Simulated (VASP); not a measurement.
Given:

```
AgBr
1.0
    0.00000     2.99605     2.99605
    2.99605     0.00000     2.99605
    2.99605     2.99605     0.00000
Ag Br
1 1
Direct
  0.00000   0.00000   0.00000
  0.50000   0.50000   0.50000
```

Calculation: RPBE GGA, VASP's PBE PAW potentials (set 64) (plane waves; VASP). Numerical set-up: 520 eV cut-off, Gaussian smearing of 0.050 eV, potentials Ag Br.

**Question.** Estimate the band gap (along the path) with the smallest direct gap where there is one.

**Answer.** 
```yaml
band gap (along the path): 0.91 eV
smallest direct gap (along the path): 2.41 eV
```

The compound is AgBr in the rock salt structure. It was relaxed first, which changed the volume by +12 %.
